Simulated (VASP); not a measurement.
All values below come from PBE GGA, VASP's PBE PAW potentials (set 64) (plane waves; VASP).

A VASP calculation is set up with these files.

POSCAR:
```
Sn(110) slab
1.0
  6.6554727062   0.0000000000   0.0000000000
  0.0000000000   4.7061299819   0.0000000000
  0.0000000000   0.0000000000  24.7970789796
Sn
8
Cartesian
  4.1596704414   2.3530649910  15.9281309147
  5.8235386179   0.0000000000  15.9281309147
  0.8319340883   0.0000000000  13.5750616991
  2.4958022648   2.3530649910  13.5750616991
  4.1596704414   2.3530649910  11.2220172805
  5.8235386179   0.0000000000  11.2220172805
  0.8319340883   0.0000000000   8.8689480649
  2.4958022648   2.3530649910   8.8689480649
```

**INCAR**
```
GGA=PE   # PBE
ENCUT=400   # plane-wave cut-off (eV)
ISMEAR=1
NSW=50   # most ionic steps
LCHARG=F
LDIPOL=T
SIGMA=0.1   # width (eV)
PREC=Normal
IDIPOL=3
ISIF=2   # forces and stress, cell fixed
EDIFF=1E-5
LASPH=T
IBRION=2   # conjugate gradients
EDIFFG=-0.03   # ionic stop
NELM=100   # most electronic steps
LREAL=F   # projection in real space or not
ALGO=Normal   # blocked Davidson
NELMIN=4
LMAXMIX=4   # l cut-off of mixed one-centre charges
LWAVE=T
DIPOL=0.5 0.5 0.5
SYSTEM=Sn(110) slab
```

KPOINTS:
```
Regular mesh
0
Gamma
  4 6 1
```

POTCAR, in this order: Sn_d (PBE.64 set). Program: vasp_std.

What VASP printed:

### OUTCAR
```
 ion  position               nearest neighbor table
   1  0.625  0.500  0.642-   2 2.88   2 2.88   4 2.88
   2  0.875  0.000  0.642-   1 2.88   1 2.88   3 2.88
   3  0.125  0.000  0.547-   6 2.88   4 2.88   4 2.88   2 2.88
   4  0.375  0.500  0.547-   5 2.88   3 2.88   3 2.88   1 2.88
   5  0.625  0.500  0.453-   4 2.88   6 2.88   6 2.88   8 2.88
   6  0.875  0.000  0.453-   3 2.88   5 2.88   5 2.88   7 2.88
   7  0.125  0.000  0.358-   8 2.88   8 2.88   6 2.88
   8  0.375  0.500  0.358-   7 2.88   7 2.88   5 2.88
  LATTYP: Found a simple orthorhombic cell.
 ALAT       =     4.7061299819
 B/A-ratio  =     1.4142135325
 C/A-ratio  =     5.2691020169
 Subroutine PRICEL returns:
 Original cell was already a primitive cell.
 Subroutine GETGRP returns: Found  8 space group operations
The static configuration has the point symmetry C_2h.
 The point group associated with its full space group is D_2h.
The dynamic configuration has the point symmetry C_2h.
 Subroutine INISYM returns: Found  8 space group operations
 Subroutine IBZKPT returns following result:
 Found     12 irreducible k-points:

 Following reciprocal coordinates:
            Coordinates               Weight
...
```

OSZICAR:
```
       N       E                     dE             d eps       ncg     rms          rms(c)
DAV:   1     0.908306253820E+03    0.90831E+03   -0.49136E+04  1920   0.139E+03
DAV:   2     0.710915433857E+02   -0.83721E+03   -0.82068E+03  1801   0.367E+02
DAV:   3    -0.230361762376E+02   -0.94128E+02   -0.92431E+02  1801   0.159E+02
DAV:   4    -0.280104014629E+02   -0.49742E+01   -0.49452E+01  1800   0.410E+01
DAV:   5    -0.282246475075E+02   -0.21425E+00   -0.21419E+00  2165   0.733E+00    0.509E+00
DAV:   6    -0.280245103153E+02    0.20014E+00   -0.15683E-01  2072   0.487E+00    0.299E+00
DAV:   7    -0.279385240738E+02    0.85986E-01   -0.34038E-01  1770   0.674E+00    0.448E-01
DAV:   8    -0.279459196564E+02   -0.73956E-02   -0.95454E-02  1904   0.248E+00    0.326E-01
DAV:   9    -0.279452670501E+02    0.65261E-03   -0.67488E-03  2560   0.781E-01    0.205E-01
DAV:  10    -0.279447968601E+02    0.47019E-03   -0.36824E-03  1776   0.540E-01    0.568E-02
DAV:  11    -0.279447423724E+02    0.54488E-04   -0.55099E-04  1856   0.448E-01    0.315E-02
DAV:  12    -0.279447969882E+02   -0.54616E-04   -0.63842E-04  2242   0.175E-01    0.214E-02
DAV:  13    -0.279450755310E+02   -0.27854E-03   -0.13647E-04  1687   0.120E-01    0.116E-02
DAV:  14    -0.279453674942E+02   -0.29196E-03   -0.43572E-05  1258   0.333E-02    0.612E-03
DAV:  15    -0.279455659693E+02   -0.19848E-03   -0.17695E-05  1181   0.158E-02    0.294E-03
DAV:  16    -0.279456605246E+02   -0.94555E-04   -0.15531E-05  1175   0.141E-02    0.166E-03
DAV:  17    -0.279456869947E+02   -0.26470E-04   -0.19963E-06  1136   0.114E-02    0.104E-03
DAV:  18    -0.279457037651E+02   -0.16770E-04   -0.35143E-06  1135   0.547E-03    0.788E-04
DAV:  19    -0.279457195623E+02   -0.15797E-04   -0.62020E-07  1012   0.346E-03    0.531E-04
DAV:  20    -0.279457277726E+02   -0.82103E-05   -0.31187E-07  1009   0.314E-03
   1 F= -.27945728E+02 E0= -.27948208E+02  d E =-.279457E+02
       N       E                     dE             d eps       ncg     rms          rms(c)
DAV:   1    -0.279457854685E+02   -0.65906E-04   -0.10992E+00  1786   0.378E+00    0.201E-01
DAV:   2    -0.279492905849E+02   -0.35051E-02   -0.35168E-02  2190   0.998E-01    0.594E-02
DAV:   3    -0.279493457508E+02   -0.55166E-04   -0.58629E-04  1989   0.173E-01    0.516E-02
DAV:   4    -0.279493501196E+02   -0.43688E-05   -0.41044E-05  1401   0.581E-02
   2 F= -.27949350E+02 E0= -.27951768E+02  d E =-.362235E-02
       N       E                     dE             d eps       ncg     rms          rms(c)
DAV:   1    -0.279490990023E+02    0.24675E-03   -0.48163E-01  1789   0.250E+00    0.127E-01
DAV:   2    -0.279506235888E+02   -0.15246E-02   -0.15306E-02  2182   0.651E-01    0.435E-02
DAV:   3    -0.279506472396E+02   -0.23651E-04   -0.23949E-04  1957   0.939E-02    0.379E-02
DAV:   4    -0.279506493670E+02   -0.21274E-05   -0.10910E-05   908   0.294E-02
   3 F= -.27950649E+02 E0= -.27952982E+02  d E =-.492159E-02
       N       E                     dE             d eps       ncg     rms          rms(c)
DAV:   1    -0.279444719927E+02    0.61752E-02   -0.19250E+00  1789   0.500E+00    0.263E-01
DAV:   2    -0.279506022928E+02   -0.61303E-02   -0.61622E-02  2179   0.133E+00    0.820E-02
DAV:   3    -0.279507063779E+02   -0.10409E-03   -0.11093E-03  1989   0.255E-01    0.700E-02
DAV:   4    -0.279507158205E+02   -0.94426E-05   -0.85028E-05  1849   0.800E-02
   4 F= -.27950716E+02 E0= -.27952789E+02  d E =-.498805E-02
       N       E                     dE             d eps       ncg     rms          rms(c)
DAV:   1    -0.279491213305E+02    0.15850E-02   -0.60905E-01  1794   0.281E+00    0.156E-01
DAV:   2    -0.279510585685E+02   -0.19372E-02   -0.19428E-02  2163   0.725E-01    0.388E-02
DAV:   3    -0.279510878604E+02   -0.29292E-04   -0.30856E-04  1989   0.907E-02    0.363E-02
DAV:   4    -0.279510882539E+02   -0.39347E-06   -0.14574E-05   975   0.239E-02
   5 F= -.27951088E+02 E0= -.27953324E+02  d E =-.536048E-02
       N       E                     dE             d eps       ncg     rms          rms(c)
DAV:   1    -0.279507881727E+02    0.29969E-03   -0.88791E-02  1799   0.108E+00    0.629E-02
DAV:   2    -0.279510679721E+02   -0.27980E-03   -0.28057E-03  2163   0.280E-01    0.126E-02
DAV:   3    -0.279510720968E+02   -0.41247E-05   -0.44401E-05  1578   0.454E-02    0.114E-02
DAV:   4    -0.279510723652E+02   -0.26836E-06   -0.30385E-06   867   0.161E-02
   6 F= -.27951072E+02 E0= -.27953249E+02  d E =-.534459E-02
       N       E                     dE             d eps       ncg     rms          rms(c)
DAV:   1    -0.279510249156E+02    0.47181E-04   -0.23792E-02  1794   0.556E-01    0.329E-02
DAV:   2    -0.279510998548E+02   -0.74939E-04   -0.75124E-04  2163   0.145E-01    0.644E-03
DAV:   3    -0.279511007668E+02   -0.91202E-06   -0.97612E-06   876   0.236E-02    0.475E-03
DAV:   4    -0.279511008790E+02   -0.11221E-06   -0.19644E-06   843   0.126E-02
   7 F= -.27951101E+02 E0= -.27953309E+02  d E =-.537311E-02
       N       E                     dE             d eps       ncg     rms          rms(c)
DAV:   1    -0.279510055882E+02    0.95179E-04   -0.20719E-01  1819   0.172E+00    0.896E-02
DAV:   2    -0.279516384392E+02   -0.63285E-03   -0.63791E-03  2217   0.433E-01    0.259E-02
DAV:   3    -0.279516480622E+02   -0.96230E-05   -0.92739E-05  1833   0.470E-02    0.229E-02
DAV:   4    -0.279516490366E+02   -0.97446E-06   -0.42037E-06   861   0.127E-02
   8 F= -.27951649E+02 E0= -.27953940E+02  d E =-.548158E-03
```

**OUTCAR**
```
------------------------ aborting loop because EDIFF is reached ----------------------------------------
  FORCE on cell =-STRESS in cart. coord.  units (eV):
  Direction    XX          YY          ZZ          XY          YZ          ZX
  --------------------------------------------------------------------------------------
  Total       -0.4050171     -0.0964701      0.2613550      0.0000000      0.0000000      0.0000000
  in kB       -0.8354888     -0.1990032      0.5391356      0.0000000      0.0000000      0.0000000
  external PRESSURE =      -0.1651188 kB  Pullay stress =       0.0000000 kB
  volume of cell :      776.68
      direct lattice vectors                 reciprocal lattice vectors
     6.655472706  0.000000000  0.000000000     0.150252288  0.000000000  0.000000000
     0.000000000  4.706129982  0.000000000     0.000000000  0.212488819  0.000000000
     0.000000000  0.000000000 24.797078980     0.000000000  0.000000000  0.040327331
 POSITION                                       TOTAL-FORCE (eV/Angst)
 -----------------------------------------------------------------------------------
      4.15884      2.35306     15.92883         0.014738     -0.000000      0.023198
      5.82436      0.00000     15.92883        -0.014738      0.000000      0.023198
      0.83571      4.70613     13.59369        -0.020639      0.000000      0.006846
      2.49203      2.35306     13.59369         0.020639      0.000000      0.006846
      4.16345      2.35306     11.20339        -0.020639      0.000000     -0.006846
      5.81976      0.00000     11.20339         0.020639      0.000000     -0.006846
      0.83111      4.70613      8.86825         0.014738      0.000000     -0.023198
      2.49663      2.35306      8.86825        -0.014738      0.000000     -0.023198
 -----------------------------------------------------------------------------------
    total drift:                                0.000000      0.000000      0.000000
  FREE ENERGIE OF THE ION-ELECTRON SYSTEM (eV)
  ---------------------------------------------------
  free  energy   TOTEN  =       -27.9516490366 eV

  energy  without entropy=      -27.9585229891  energy(sigma->0) =      -27.95394035

 reached required accuracy - stopping structural energy minimisation
```
(Selected blocks of OUTCAR.)

File CONTCAR:
```
Sn(110) slab
   1.00000000000000
     6.6554727062000003    0.0000000000000000    0.0000000000000000
     0.0000000000000000    4.7061299819000002    0.0000000000000000
     0.0000000000000000    0.0000000000000000   24.7970789795999984
  Sn
     8
Direct
     0.6248759637417814    0.5000000000000000    0.6423670955357159
     0.8751240362582186    0.0000000000000000    0.6423670955357159
     0.1255675147679493    1.0000000000000000    0.5481971812348495
     0.3744324852320507    0.5000000000000000    0.5481971812348495
     0.6255675147679495    0.5000000000000000    0.4518028187651506
     0.8744324852320505    0.0000000000000000    0.4518028187651506
     0.1248759637417815    1.0000000000000000    0.3576329044642840
     0.3751240362582186    0.5000000000000000    0.3576329044642840
```

OUTCAR:
```
 val. band max:       -0.9198099074   @ k =   0.5000   0.1667   0.0000

 cond. band min:      -0.8313223937   @ k =   0.0000   0.0000   0.0000


 Fermi energy:        -0.8645133249

 k-point     1 :       0.0000    0.0000    0.0000
  band No.  band energies     occupation
      1     -22.3925      2.00000
      2     -22.3756      2.00000
      3     -22.3581      2.00000
      4     -22.3525      2.00000
      5     -22.3254      2.00000
      6     -22.3222      2.00000
      7     -22.2771      2.00000
      8     -22.2678      2.00000
      9     -22.2481      2.00000
     10     -22.2455      2.00000
     11     -22.2293      2.00000
     12     -22.2111      2.00000
     13     -22.1845      2.00000
     14     -22.1800      2.00000
     15     -22.1755      2.00000
     16     -22.1543      2.00000
     17     -22.1476      2.00000
     18     -22.1169      2.00000
     19     -22.0995      2.00000
     20     -22.0938      2.00000
     21     -22.0836      2.00000
     22     -22.0750      2.00000
     23     -22.0679      2.00000
     24     -22.0667      2.00000
     25     -22.0555      2.00000
     26     -22.0286      2.00000
     27     -22.0221      2.00000
     28     -22.0184      2.00000
     29     -22.0034      2.00000
     30     -21.9930      2.00000
     31     -21.9894      2.00000
     32     -21.9863      2.00000
     33     -21.9395      2.00000
     34     -21.9394      2.00000
     35     -21.9163      2.00000
     36     -21.9139      2.00000
     37     -21.9031      2.00000
     38     -21.9020      2.00000
     39     -21.8243      2.00000
     40     -21.8241      2.00000
     41     -10.5763      2.00000
     42      -9.8141      2.00000
     43      -8.8113      2.00000
     44      -8.2101      2.00000
     45      -7.6133      2.00000
     46      -6.5707      2.00000
     47      -4.8348      2.00000
     48      -3.4118      2.00000
     49      -3.2499      2.00000
     50      -2.9129      2.00000
     51      -2.7150      2.00000
...
```

Unless said otherwise, spin-orbit coupling is left out, though it shifts the bands of the heavy elements here.

The cell is a thin slab with vacuum, built from Sn (diamond, grey tin, stable below 13 °C): (110) face, unreconstructed. The relaxation keeps the symmetry of the ideal cut, so the two atoms of each surface layer stay level and the surface chains can't buckle. A start with that symmetry broken could end lower in energy.
